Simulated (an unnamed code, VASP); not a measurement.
## HfAs2S2 (1T-HfS2 under arsenene, AB) in two plane-wave programs

Aim: how closely do two programs agree when they are given the same cell, functional and k mesh? Of the first pair: The structure shown is the start of the unnamed-code relaxation below; VASP solves that cell, so the two are compared at the walk's first step.

Method: plane waves, with VASP 6.6.1 beside it; PBE with D4, in the unnamed code.

### Step 1. Set-up

The cell holds 5 atoms: 2 S, 1 Hf and 2 As. Its edges and angles: a = 3.625 Å, b = 3.625 Å, c = 39.024 Å, α = 90.0°, β = 90.0°, γ = 120.0°. Vacuum lies along c. The height across the vacuum is the one that the program set for its solve, not the one typed.

### Step 2. The unnamed code: relaxation, PBE with D4

The unnamed code runs on its default PAW (the set named soft_2) files.

The two programs are compared at the cell with which this relaxation starts, whose forces are those of its first step.

input.yaml

```yaml
crystal:
  lattice:
    - [3.625, 0.0, 0.0]
    - [-1.8125, 3.1393420887, 0.0]
    - [0.0, 0.0, 25.6121591907]
  atoms:
    - { symbol: S, position: [0.6666666667, 0.3333333333, 0.3513955982] }
    - { symbol: Hf, position: [0.0, 0.0, 0.4141032982] }
    - { symbol: S, position: [0.3333333333, 0.6666666667, 0.4768109982] }
    - { symbol: As, position: [0.0, 0.0, 0.5939428643] }
    - { symbol: As, position: [0.6666666667, 0.3333333333, 0.6486044018] }
  periodic: [true, true, false]
kpoints:
  mp_grid: { grid: [12, 12, 1] }
hamiltonian:
  xc: pbe
  dispersion: d4
scf:
  occupations: { method: fermi_dirac, width: 0.05 }
  convergence: { dr2_threshold: 1.0e-09 }
relax:
  f_tol: 0.004
  max_steps: 90
  cell: {}
output:
  write_potential: true
  write_density: true
  volumetric_format: npy
```

Launch:

```
> dft run input.yaml --threads 4 --pin off --max-ram 6144MiB --backend cpu --events-out ev --progress --plain --runs-dir out
```

Numbers of over 12 decimals in the logs are rounded to 6 here.

Output:

```text
Warning: crystal.periodic: the lattice vector that does not repeat stood 0.000° off the slab's normal, 25.612 Å along it as the deck builds it. The run solves the slab on a vector along the normal, 39.024 Å long, with every atom where it was (on the deck's vector they left 18.00 Å outside them, and the widest stretch free of ions among them is 3.00 Å). A fractional position that the run reports is one of the run's ce [...]
Warning: relax.cell: scf.convergence.dr2_threshold = 1e-9 eV is looser than the 1.61192488433e-10 eV advised for a relaxation that steers and ends on the stress (1e-10 eV for each atom of the cell: 5, times the square of relax.cell.stress_2d_tol = 0.05 N/m over 17.6 Å (the atoms' height at the walk's start and 5 Å past either face), 2.839e-2 GPa, over a crystal's default 0.05). What an SCF threshold leaves in a stress goes as its square root, and in the free energy as the threshold itself, and one threshold admits the most on a small cell: [figures from the program's tests cut] Set scf.convergence.dr2_threshold to 1.61192488433e-10 eV or tighter. [rest of the remark cut]
crystal.periodic: the lattice vector that does not repeat stood 0.000° off the slab's normal, 25.612 Å along it as the deck builds it. The run solves the slab on a vector along the normal, 39.024 Å long, with every atom where it was (on the deck's vector they left 18.00 Å outside them, and the widest stretch free of ions among them is 3.00 Å). A fractional position that the run reports is one of the run's cell, which [...]
Engine: dft, aarch64-unknown-linux-gnu
Pseudopotentials: kind: paw
Pseudopotential: S, paw, valence charge 6, recommended cutoff 420 eV (normal), S.paw
Pseudopotential: Hf, paw, valence charge 26, recommended cutoff 420 eV (normal), Hf.paw
Pseudopotential: As, paw, valence charge 15, recommended cutoff 420 eV (normal), As.paw
Functional definition: PBE
  parameter kappa = 0.804
  parameter beta = 0.066725
  exchange = pbe_x(kappa = kappa, mu = beta*pi^2/3)
  correlation = pbe_c(beta = beta)
Crystal: 5 atoms, lattice volume = 444.101 Å³
[...]
SCF iter   5: F=—  HF=-27243.732764 eV  |F-HF|=—  |Δ(HF+E_count)|=   5.09e-5  Δρ=2.77e-5  dr2=1.09e-5  ethr=5.30e-8  ⟨swp⟩=3.3  Hψ=1475  notcnv=0
SCF iter   6: F=—  HF=-27243.732758 eV  |F-HF|=—  |Δ(HF+E_count)|=   5.64e-6  Δρ=1.28e-5  dr2=4.36e-7  ethr=1.60e-8  ⟨swp⟩=2.6  Hψ=1000  notcnv=0
SCF iter   7: F=—  HF=-27243.732785 eV  |F-HF|=—  |Δ(HF+E_count)|=   2.69e-5  Δρ=5.65e-6  dr2=1.82e-7  ethr=6.41e-10  ⟨swp⟩=3.0  Hψ=1740  notcnv=0
SCF iter   8: F=—  HF=-27243.732785 eV  |F-HF|=—  |Δ(HF+E_count)|=   2.82e-8  Δρ=2.40e-6  dr2=2.83e-8  ethr=2.68e-10  ⟨swp⟩=3.0  Hψ=1387  notcnv=0
SCF iter   9: F=—  HF=-27243.732785 eV  |F-HF|=—  |Δ(HF+E_count)|=   4.40e-9  Δρ=5.59e-7  dr2=2.38e-9  ethr=4.16e-11  ⟨swp⟩=2.9  Hψ=1597  notcnv=0
SCF iter  10: F=-27243.732785 eV  HF=-27243.732785 eV  |F-HF|=1.46e-11  |Δ(HF+E_count)|=   2.10e-9  Δρ=4.07e-7  dr2=8.14e-10  ethr=1.47e-12  ⟨swp⟩=11.9  Hψ=6034  notcnv=0
SCF 8 converged in 10 iterations: F = -27243.732785 eV  dr2 = 8.14e-10
relax step   8: F+E_penalty+E_count = -27243.73278504 eV  Δ(F+E_penalty+E_count) = -3.120e-4 eV  max|allowed force component| = 5.024e-3 eV/Å  Δτ_max = 0.0262 Å  P = +0.032 N/m  Ω = 437.908 Å³  energy of the carried Pulay correction = +2.022e-4 eV  fix = [c, alpha, beta]  reactions: c +0.000 N/m  (10 SCF iters, accepted)
[...]
relax step   9: F+E_penalty+E_count = -27243.73278609 eV  Δ(F+E_penalty+E_count) = -1.058e-6 eV  max|allowed force component| = 1.439e-3 eV/Å  Δτ_max = 0.0009 Å  P = +0.006 N/m  Ω = 438.096 Å³  energy of the carried Pulay correction = +1.961e-4 eV  fix = [c, alpha, beta]  reactions: c +0.000 N/m  (6 SCF iters, accepted)
[...]
relax step  10: F+E_penalty+E_count = -27243.73257639 eV  Δ(F+E_penalty+E_count) = +2.097e-4 eV  max|allowed force component| = 1.513e-3 eV/Å  Δτ_max = 0.0000 Å  P = +0.007 N/m  Ω = 438.096 Å³  fix = [c, alpha, beta]  reactions: c +0.000 N/m  stress off target by 7.16e-3 N/m on what of the cell is left free  SCF on the basis re-selected at this cell (its energy is not comparable with the rows above)  (5 SCF iters)
basis re-selected at this cell: Δ(F+E_penalty+E_count) = +2.097e-4 eV, ΔP = +0.001 N/m vs the last step (what re-selecting the basis moved, of the pressure what is left beyond the Pulay correction that the steps carried, after the strain that the cell walked since its last selection, with what the two solves' SCF thresholds leave and, on support functions, any second-order correction that the steps lacked; it is no m [...]
SCF converged after 5 iterations
Free energy (F): -27243.732576 eV
Harris-Foulkes:  -27243.732576 eV  (|F-HF|=5.53e-10)
Internal energy: -27243.729720 eV  (E = F + TS)
E sigma→0 (E₀):  -27243.731148 eV
Entropy (-TS):   -0.002856 eV (-0.571 meV/atom)
Fermi energy:    -5.299576 eV
--- Per-component energies (eV) ---
  E_band       = -1703.634529
  E_kinetic    = 839.148346
  E_local      = -257219.400469  (includes V_loc(G=0)·N_el)
  E_nonlocal   = -2528.276890
  E_hartree    = 127961.153356
  E_xc         = -652.109687
  E_vxc        = -598.492466  (∫ρ·V_xc dr)
  E_paw        = -11796.596550  (= ΣΔE_a)
  E_vpaw       = 1881.084274  (= ΣTr[D̂ρ^β])
  E_aug_tail   = 0.000015  (compensation charges beyond the density's cutoff)
  E_ewald      = 116153.666429
  E_disp       = -1.314270  (pairwise vdW)
  E_smearing   = -0.002856  (= −TS)
  E_closure    = 0.000000  (closes the sum)
  Σ components = -27243.732576   (vs F -27243.732576, Δ=0.00e0)
--- Forces (eV/Å), atoms counted from 1 ---
  atom   1  S      0.00000000     0.00000000    -0.00011530
  atom   2  Hf    -0.00000000     0.00000000    -0.00132403
  atom   3  S      0.00000000    -0.00000000     0.00151355
  atom   4  As    -0.00000000     0.00000000    -0.00043743
  atom   5  As     0.00000000    -0.00000000     0.00036705
  max |Σ_I F_I| component: 3.85e-6 eV/Å
--- 2D stress c σ (N/m, compression-positive) ---
        0.007156       0.000000       0.000000
        0.000000       0.007156      -0.000000
        0.000000      -0.000000       0.000000
  P = ½ c Tr σ = 0.0072 N/m
--- Band table (eV; the first three rows and the last of 19) ---
  k-point 0: bands = ["-68.1975", "-40.5283", "-40.5283", "-40.4894", "-40.4894", "-40.4409", "-40.4151", "-40.4151", "-40.3784", "-40.3634", "-40.3634", "-36.8860", "-36.7729", "-36.7729", "-19.2693", "-18.8836", "-18.3751", "-18.1551", "-18.1358", "-18.1358", "-18.1256", "-18.1256", "-18.1155", "-17.6290", "-12.6160", "-10.5062", "-8.9247", "-8.9247", "-7.4709", "-6.3202", "-6.3202", "-5.5755", "-5.3937", "-5.3937", "-4.2466", "-4.2466", "-3.6230", "-3.2026", "-1.8825", "-1.8825", "-0.7586"]
  k-point 1: bands = ["-68.1970", "-40.5281", "-40.5263", "-40.4889", "-40.4879", "-40.4407", "-40.4161", "-40.4149", "-40.3792", "-40.3655", "-40.3636", "-36.8832", "-36.7874", "-36.7762", "-19.1900", "-18.7920", "-18.3669", "-18.1543", "-18.1348", "-18.1320", "-18.1263", "-18.1258", "-18.1172", "-17.6387", "-12.5997", "-10.4194", "-9.1276", "-8.8828", "-7.2957", "-6.8497", "-6.5256", "-6.2615", "-5.5997", "-5.5358", "-4.2255", "-3.9908", "-3.3931", "-2.6823", "-1.9521", "-1.6729", "-1.0638"]
  k-point 2: bands = ["-68.1956", "-40.5276", "-40.5207", "-40.4873", "-40.4835", "-40.4402", "-40.4191", "-40.4144", "-40.3823", "-40.3708", "-40.3639", "-36.8756", "-36.8264", "-36.7850", "-18.9708", "-18.5230", "-18.3405", "-18.1522", "-18.1321", "-18.1293", "-18.1265", "-18.1214", "-18.1158", "-17.6656", "-12.5979", "-10.1894", "-9.4770", "-8.7823", "-7.8892", "-7.6228", "-6.9479", "-6.9137", "-6.0572", "-5.5477", "-4.3994", "-3.4662", "-3.2019", "-2.8279", "-1.4952", "-1.2690", "-1.0225"]
  k-point 18: bands = ["-68.1892", "-40.5268", "-40.4787", "-40.4658", "-40.4621", "-40.4420", "-40.4368", "-40.4324", "-40.4004", "-40.3908", "-40.3675", "-36.9188", "-36.9184", "-36.8386", "-18.2483", "-18.2424", "-18.1434", "-18.1419", "-18.1340", "-18.1339", "-18.1192", "-17.6558", "-17.6270", "-15.3419", "-15.3201", "-10.1287", "-9.8518", "-9.8444", "-9.7670", "-8.3359", "-8.2948", "-8.2559", "-7.3697", "-7.2819", "-3.4521", "-3.4089", "-2.7319", "-2.5892", "-1.1456", "-0.8419", "-0.3400"]
  the weakly bound empty levels are not read free of the cell's end (no_gap_told)
--- Relaxed structure (9 steps of the walk, 8 accepted, 1 SCFs on fresh bases) ---
  F+E_penalty+E_count = -27243.73257639 eV   max|allowed force component| = 1.513e-3 eV/Å   (the final SCF, on the basis selected at the relaxed cell)
  cell:  # Å, volume = 438.0962 Å³
    - [3.600409, 0.0, 0]
    - [-1.800204, 3.118045, 0]
    - [0, 0, 39.024318]
  atoms:
    - { symbol: S, position: [0.666667, 0.333333, 0.234981] }
    - { symbol: Hf, position: [2.932012833985658e-17, 1.92438657608587e-17, 0.272379] }
    - { symbol: S, position: [0.333333, 0.666667, 0.309966] }
    - { symbol: As, position: [2.735029910977873e-17, 1.9243865760858688e-17, 0.388982] }
    - { symbol: As, position: [0.666667, 0.333333, 0.424535] }
```

It took 88 s on 4 threads of Arm Neoverse V2, shared host.

### Step 3. VASP: single point, PBE with D4, start cell, pair 1

The same cell, functional, mesh and smearing now go to VASP, with its own data sets.

Lines of VASP's logs that name or quote its potential files are left out.

INCAR

```
SYSTEM = HfAs2S2
PREC = Accurate
ENCUT = 400
EDIFF = 1E-06
NELM = 120
ISMEAR = -1
SIGMA = 0.05
LREAL = .FALSE.
ALGO = Normal
GGA = PE
IVDW = 13
NBANDS = 22
LASPH = .TRUE.
LORBIT = 11
LWAVE = .FALSE.
LCHARG = .FALSE.
ISIF = 2
LDIPOL = .TRUE.
IDIPOL = 3
DIPOL = 0.5 0.5 0.326
LVHAR = .TRUE.
GGA_COMPAT = .FALSE.
EFERMI = MIDGAP
NELMDL = -8
KPAR = 2
```

POSCAR

```
HfAs2S2
1.0
    3.6250000000      0.0000000000      0.0000000000
   -1.8125000000      3.1393420000      0.0000000000
    0.0000000000      0.0000000000     39.0243180000
S Hf As
2 1 2
Direct
    0.6666666136      0.3333332272      0.2306254269
    0.3333333864      0.6666667728      0.3129371537
    0.0000000000      0.0000000000      0.2717813031
    0.0000000000      0.0000000000      0.3898122960
    0.6666666136      0.3333332272      0.4256873624
```

KPOINTS

```
Automatic mesh
0
Gamma
12 12 1
0 0 0
```

The projector-augmented-wave data sets are S, Hf_pv and As (PBE family, release 64).

Launch:

```
> mpirun -np 2 vasp_std
```

Output:

```text
[banner, memory and clock lines left out]
running    2 mpi-ranks, on    1 nodes
 distrk:  each k-point on    1 cores,    2 groups
 distr:  one band on    1 cores,    1 groups

 POSCAR found type information on POSCAR S HfAs
 POSCAR found :  3 types and       5 ions
 LDA part: xc-table for (Slater+PW92), standard interpolation
 POSCAR, INCAR and KPOINTS ok, starting setup
 FFT: planning ... GRIDC
 FFT: planning ... GRID_SOFT
 FFT: planning ... GRID
 WAVECAR not read
 entering main loop
       N       E                     dE             d eps       ncg     rms          rms(c)
DAV:   1     0.168210086585E+03    0.16821E+03   -0.10938E+04  1036   0.851E+02
DAV:   2    -0.107785634035E+02   -0.17899E+03   -0.17271E+03  1244   0.174E+02
DAV:   3    -0.332739702991E+02   -0.22495E+02   -0.22289E+02  1044   0.641E+01
DAV:   4    -0.339584300473E+02   -0.68446E+00   -0.67936E+00  1064   0.134E+01
DAV:   5    -0.339854792539E+02   -0.27049E-01   -0.27028E-01  1152   0.249E+00
DAV:   6    -0.339862387678E+02   -0.75951E-03   -0.75931E-03  1118   0.427E-01
DAV:   7    -0.339862664695E+02   -0.27702E-04   -0.27701E-04  1246   0.777E-02
DAV:   8    -0.339862668866E+02   -0.41716E-06   -0.41730E-06   964   0.766E-03    0.416E+01
DAV:   9    -0.320711545202E+02    0.19151E+01   -0.63611E+00  1034   0.957E+00    0.321E+01
DAV:  10    -0.321928101662E+02   -0.12166E+00   -0.29643E+00  1078   0.103E+01    0.841E+00
DAV:  11    -0.319590548081E+02    0.23376E+00   -0.60392E-01  1066   0.644E+00    0.178E+00
DAV:  12    -0.319504134104E+02    0.86414E-02   -0.19258E-01  1072   0.247E+00    0.105E+00
DAV:  13    -0.319499525416E+02    0.46087E-03   -0.47993E-02   958   0.142E+00    0.617E-01
DAV:  14    -0.319516547982E+02   -0.17023E-02   -0.14379E-02  1104   0.107E+00    0.670E-01
[...]
DAV:  23    -0.319491162997E+02   -0.30026E-04   -0.43107E-06  1002   0.878E-03    0.469E-03
DAV:  24    -0.319491274496E+02   -0.11150E-04   -0.54250E-07   704   0.355E-03    0.558E-03
DAV:  25    -0.319491561234E+02   -0.28674E-04   -0.16987E-06   824   0.643E-03    0.974E-03
DAV:  26    -0.319491689857E+02   -0.12862E-04   -0.99258E-07   760   0.469E-03    0.230E-03
DAV:  27    -0.319491718243E+02   -0.28386E-05   -0.20906E-07   598   0.200E-03    0.240E-03
DAV:  28    -0.319491759836E+02   -0.41593E-05   -0.11403E-07   700   0.200E-03    0.890E-04
DAV:  29    -0.319491792993E+02   -0.33157E-05   -0.76276E-08   580   0.106E-03    0.175E-03
DAV:  30    -0.319491794065E+02   -0.10719E-06   -0.12986E-08   484   0.535E-04
   1 F= -.33223780E+02 E0= -.33220747E+02  d E =-.606607E-02
```

OUTCAR, selected parts (step 3):

```text
ion  position               nearest neighbor table
   1  0.667  0.333  0.231-   3 2.64   3 2.64   3 2.64
   2  0.333  0.667  0.313-   3 2.64   3 2.64   3 2.64
   3  0.000  0.000  0.272-   2 2.64   2 2.64   2 2.64   1 2.64   1 2.64   1 2.64
   4  0.000  0.000  0.390-   5 2.52   5 2.52   5 2.52
   5  0.667  0.333  0.426-   4 2.52   4 2.52   4 2.52

  LATTYP: Found a hexagonal cell.
 ALAT       =     3.6250000000
 C/A-ratio  =    10.7653291034

 Subroutine GETGRP returns: Found  6 space group operations
 (whereof  6 operations were pure point group operations)

The static configuration has the point symmetry C_3v.

 Found     19 irreducible k-points:

   k-points           NKPTS =     19   k-points in BZ     NKDIM =     19   number of bands    NBANDS=     22

   dimension x,y,z NGX =    24 NGY =   24 NGZ =  256
   dimension x,y,z NGXF=    48 NGYF=   48 NGZF=  512

   ENCUT  =  400.0 eV  29.40 Ry    5.42 a.u.   5.91  5.91 63.64*2*pi/ulx,y,z

   NELECT =      32.0000    total number of electrons

 k-points in reciprocal lattice and weights: Automatic mesh
   0.00000000  0.00000000  0.00000000       0.007
   0.08333333  0.00000000  0.00000000       0.042
   0.16666667  0.00000000  0.00000000       0.042
   0.25000000  0.00000000  0.00000000       0.042
   0.33333333  0.00000000  0.00000000       0.042
   0.41666667  0.00000000  0.00000000       0.042
   0.50000000  0.00000000  0.00000000       0.021
   0.08333333  0.08333333  0.00000000       0.042
   0.16666667  0.08333333  0.00000000       0.083
[...]
0.33333333  0.25000000  0.00000000       0.083
   0.33333333  0.33333333  0.00000000       0.014

 dipolmoment           0.000000      0.000000     -0.012739 electrons x Angstroem

 average (electrostatic) potential at core
       1 -94.2589       2 -94.3353       3 -46.6765       4 -57.3203       5 -57.2939

 E-fermi :  -3.0245

 k-point     1 :       0.0000    0.0000    0.0000
  band No.  band energies     occupation
    ...
     12      -3.7729      2.00000
     13      -3.7729      2.00000
     14      -3.2242      1.96382
     15      -3.0877      1.55946
     16      -3.0877      1.55944
     17      -1.7552      0.00000
     18      -1.7552      0.00000
     19      -1.6003      0.00000
     20      -0.9988      0.00000
     21       0.3659      0.00000
    ...

 k-point     2 :       0.0833    0.0000    0.0000
  band No.  band energies     occupation
    ...
     12      -4.2810      2.00000
     13      -3.9482      2.00000
     14      -3.9372      2.00000
     15      -3.2871      1.98958
     16      -3.1844      1.92143
     17      -1.8036      0.00000
     18      -1.5484      0.00000
     19      -1.3657      0.00000
     20      -0.4590      0.00000
     21       0.2829      0.00000
    ...

 k-point     3 :       0.1667    0.0000    0.0000
  band No.  band energies     occupation
    ...
     12      -5.2183      2.00000
     13      -4.6431      2.00000
     14      -4.2879      2.00000
     15      -3.7311      2.00000
     16      -3.2061      1.94842
     17      -2.0617      0.00000
     18      -1.1149      0.00000
     19      -1.0781      0.00000
     20      -0.6562      0.00000
     21       0.5959      0.00000
    ...

  DFT-D4 for vdW energy calculation

  Edisp (eV):   -1.27460

  Total      -3.39516    -3.39516    -5.82219     0.00000    -0.00000    -0.00000
  in kB     -12.24865   -12.24865   -21.00464     0.00000    -0.00000    -0.00000
  external pressure =      -15.17 kB  Pullay stress =        0.00 kB

  energy-cutoff  :      400.00
  volume of cell :      444.10
      direct lattice vectors                 reciprocal lattice vectors
     3.625000000  0.000000000  0.000000000     0.275862069  0.159269044  0.000000000
    -1.812500000  3.139342000  0.000000000     0.000000000  0.318538089  0.000000000
     0.000000000  0.000000000 39.024318000     0.000000000  0.000000000  0.025625047

 POSITION                                       TOTAL-FORCE (eV/Angst)
 -----------------------------------------------------------------------------------
      1.81250      1.04645      9.00000         0.000000      0.000000      1.793987
      0.00000      2.09289     12.21216         0.000000     -0.000000     -1.677879
      0.00000      0.00000     10.60608        -0.000000     -0.000000     -0.119124
      0.00000      0.00000     15.21216        -0.000000     -0.000000      0.161370
      1.81250      1.04645     16.61216        -0.000000     -0.000000     -0.158353
 -----------------------------------------------------------------------------------
    total drift:                                0.000000      0.000067     -0.000515

  FREE ENERGIE OF THE ION-ELECTRON SYSTEM (eV)
  ---------------------------------------------------
  free  energy   TOTEN  =       -33.2237803258 eV

  energy  without entropy=      -33.2177142514  energy(sigma->0) =      -33.22074729

 vacuum level on the upper side and lower side of the slab         2.306         2.508

 total charge
# of ion       s       p       d       tot
------------------------------------------
    1        1.348   2.361   0.000   3.709
    2        1.349   2.363   0.000   3.712
    3        0.295   6.443   1.333   8.071
    4        1.302   1.355   0.041   2.698
    5        1.295   1.365   0.040   2.700
--------------------------------------------------
tot          5.589  13.888   1.414  20.890

[... 3 further parts left out ...]
```

(Continued in part 2 of 2.)

[Lines on the potential files, build, host, timing and source positions are cut from VASP's logs without a mark.]

[Logs are printed without paths, hosts, clocks, repeated set-up lines and the standing remarks that a program may print on its own settings, such as how far it seeks lower states.]

[Hosts, paths, dates, database ids (printed as entryN), source tags and the programs' standing remarks are cut or masked in the printed files.]

[VASP runs that did not converge can be left out without a line of their own.]
